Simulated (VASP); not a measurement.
```xyz
3
Lattice="2.3054 -3.9932 0.0000 2.3054 3.9932 0.0000 0.0000 0.0000 5.9144" Properties=species:S:1:pos:R:3 pbc="T T T"
Te     0.5866     1.0160     3.9429
Te     3.4377     0.0000     0.0000
Te     0.5866    -1.0160     1.9715
```

These are r2SCAN meta-GGA, VASP's PBE PAW potentials (set 64) (plane waves; VASP) values and carry that method's errors. Run with 480 eV cut-off, 6×6×4 Γ-centred mesh, Gaussian smearing of 0.050 eV, potentials Te.

Each relaxation starts from this cell; other phases were not tried.

Question: The cell is relaxed at 2 GPa. What happens?

Answer: The volume per atom goes from 36.30 to 32.92 Å³ (-9.3 %), and the cell becomes a = 4.3808 Å, b = 4.3808 Å, c = 5.9418 Å, α = 90.00°, β = 90.00°, γ = 120.00°, space group P3_121. The gap on the mesh goes from 0.54 to 0.23 eV.

Failed runs are left out, and for metals the shear rows, which the mesh's noise covers.

The compound is Te in the trig structure.
